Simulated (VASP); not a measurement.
These are PBE GGA, VASP's PBE PAW potentials (set 64) (plane waves; VASP) values and carry that method's errors.

A VASP calculation is set up with these files.

### POSCAR
```
PbI2
1
    2.2800000000    -3.9490760000     0.0000000000
    2.2800000000     3.9490760000     0.0000000000
    0.0000000000     0.0000000000     6.9800000000
Pb I
1 2
Direct
  0.0000000000   0.0000000000   0.0000000000
  0.3333330000   0.6666670000   0.2680000000
  0.6666670000   0.3333330000   0.7320000000
```

**KPOINTS**
```
Automatic mesh
0
gamma
 4 4 3
0 0 0
```

### INCAR
```
! general
SYSTEM  = PbI2
PREC    = Accurate
ENCUT   = 400
LREAL   = .FALSE.
LASPH   = .TRUE.

! electronic loop
EDIFF   = 1E-6
NELM    = 100
ALGO    = Normal
LMAXMIX = 4

! smearing
ISMEAR  = 0
SIGMA   = 0.05

! functional
GGA     = PE

! ions
ISIF    = 2

! output
LWAVE   = .FALSE.
LCHARG  = .FALSE.
```

POTCAR, in this order: Pb_d I (PBE.64 set). Program: vasp_std.

Q: Estimate the energy per atom (σ→0), pressure.

A: 
```json
{
 "energy per atom (σ→0)": "-2.852 eV/atom",
 "pressure": "1.47 GPa"
}
```

OSZICAR:
```
...
DAV:   7    -0.855225441986E+01    0.34329E-02   -0.17972E-01   404   0.223E+00    0.113E+00
DAV:   8    -0.855458513330E+01   -0.23307E-02   -0.23267E-02   332   0.147E+00    0.214E-01
DAV:   9    -0.855466889318E+01   -0.83760E-04   -0.27349E-03   346   0.439E-01    0.963E-02
DAV:  10    -0.855481902685E+01   -0.15013E-03   -0.34549E-04   348   0.149E-01    0.302E-02
DAV:  11    -0.855484133126E+01   -0.22304E-04   -0.47063E-05   388   0.432E-02    0.119E-02
DAV:  12    -0.855484259471E+01   -0.12635E-05   -0.11709E-05   354   0.229E-02    0.417E-03
DAV:  13    -0.855484269785E+01   -0.10314E-06   -0.84981E-07   240   0.572E-03
   1 F= -.85548427E+01 E0= -.85548427E+01  d E =-.833593E-11
```

The compound is PbI2 in the 1T layered structure. The cell was not relaxed at this level.
